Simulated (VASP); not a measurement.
OSZICAR of a VASP run on SiSe$_{2}$ (space group Ibam):

File OSZICAR:
```
       N       E                     dE             d eps       ncg     rms          rms(c)
DAV:   1     0.134157230724E+03    0.13416E+03   -0.92663E+03   320   0.840E+02
DAV:   2    -0.191887207436E+02   -0.15335E+03   -0.14913E+03   472   0.174E+02
DAV:   3    -0.296525989348E+02   -0.10464E+02   -0.10415E+02   380   0.542E+01
DAV:   4    -0.298458979316E+02   -0.19330E+00   -0.19291E+00   424   0.801E+00
DAV:   5    -0.298493264097E+02   -0.34285E-02   -0.34279E-02   384   0.106E+00    0.990E+00
DAV:   6    -0.294056689657E+02    0.44366E+00   -0.50923E-01   384   0.332E+00    0.567E+00
DAV:   7    -0.292839085709E+02    0.12176E+00   -0.49018E-01   332   0.332E+00    0.848E-01
DAV:   8    -0.292835876358E+02    0.32094E-03   -0.40496E-02   384   0.109E+00    0.347E-01
DAV:   9    -0.292839479315E+02   -0.36030E-03   -0.13291E-03   392   0.221E-01    0.151E-01
DAV:  10    -0.292840413533E+02   -0.93422E-04   -0.20367E-04   384   0.787E-02    0.623E-02
DAV:  11    -0.292840912495E+02   -0.49896E-04   -0.79557E-05   356   0.532E-02    0.182E-02
DAV:  12    -0.292840963336E+02   -0.50841E-05   -0.97586E-06   408   0.166E-02    0.109E-02
DAV:  13    -0.292840968462E+02   -0.51254E-06   -0.19657E-06   252   0.818E-03
   1 F= -.29284097E+02 E0= -.29284097E+02  d E =-.139820E-10
```

**Question.** Which electronic solver shows in the log?

**Answer.** It is blocked Davidson (ALGO = Normal, or the opening steps of other solvers). The INCAR had ALGO = Normal.

**Question.** Can the final energy be trusted as converged?

**Answer.** The calculation finished and met its thresholds. It stopped with EDIFF = 1E-6, NELM = 100 (PBEsol GGA, plane waves, VASP's PBE PAW potentials (set 64)).

The structure comes from a computed database's SiSe2 entry; how it stands against other phases isn't given here. The cell was not relaxed at this level. The k-mesh is coarse (spacing up to 0.47 per Å, 2π included), so the numbers may not be converged in it. The run is one of a series of settings (GGA = PS against the base run), some of them coarse on purpose.
